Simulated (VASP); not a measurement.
These are PBE GGA with spin-orbit coupling, VASP's PBE PAW potentials (set 64) (plane waves; VASP 6.6.1) values and carry that method's errors.

VASP ran on this input.

POSCAR:
```
PbI2
4.6755360
  1.0000000498   0.0000000000   0.0000000000
 -0.5000000249   0.8660255022   0.0000000000
  0.0000000000   0.0000000000   3.2694130766
Pb I
2 4
Cartesian
  0.5000005249   0.2886748787   1.6346064014
 -0.0000005000   0.5773506235   3.2693129397
  0.5000005249   0.2886748787   2.8725271945
 -0.0000005000   0.5773506235   1.2378206562
  0.0000000000   0.0000000000   0.3969860190
  0.0000000000   0.0000000000   2.0316925573
```

### KPOINTS
```
K-points
0
Gamma
 4 4 1
```

**INCAR**
```
SYSTEM=PbI2
EDIFF=1E-6
LMAXMIX=4   # l cut-off of mixed one-centre charges
GGA=PE   # PBE
LASPH=.TRUE.   # aspherical one-centre terms
ISMEAR=0   # Gaussian
ALGO=Normal
LCHARG=.FALSE.
NELM=100   # most electronic steps
SIGMA=0.05
LREAL=.FALSE.
PREC=Accurate
LSORBIT=.TRUE.
LWAVE=.TRUE.
ENCUT=400   # plane-wave cut-off (eV)
MAGMOM=0 0 0 0 0 0 0 0 0 0 0 0 0 0 0 0 0 0
GGA_COMPAT=.FALSE.
```

POTCAR, in this order: Pb_d I (PBE.64 set). Program: vasp_ncl.

Q: Predict the energy per atom (σ→0).

A: 
| Item | Value |
|---|---|
| energy per atom (σ→0) | -3091 meV/atom |

OSZICAR:
```
...
DAV:   9    -0.185431127483E+02    0.25549E-02   -0.11408E-02   686   0.841E-01    0.285E-01
DAV:  10    -0.185434587394E+02   -0.34599E-03   -0.23016E-03   680   0.201E-01    0.104E-01
DAV:  11    -0.185436177678E+02   -0.15903E-03   -0.28493E-04   652   0.131E-01    0.345E-02
DAV:  12    -0.185436584529E+02   -0.40685E-04   -0.36993E-05   640   0.351E-02    0.178E-02
DAV:  13    -0.185436824510E+02   -0.23998E-04   -0.23326E-05   544   0.248E-02    0.612E-03
DAV:  14    -0.185436844127E+02   -0.19617E-05   -0.34941E-06   544   0.115E-02    0.448E-03
DAV:  15    -0.185436845768E+02   -0.16415E-06   -0.33584E-07   384   0.531E-03
   1 F= -.18543685E+02 E0= -.18543685E+02  d E =-.165968E-14  mag=     0.0000    -0.0000    -0.0000
```

The structure comes from a computed database's PbI2 entry (P6_3mc); how it stands against other phases isn't given here. It was relaxed first, which changed the volume by +8 %.
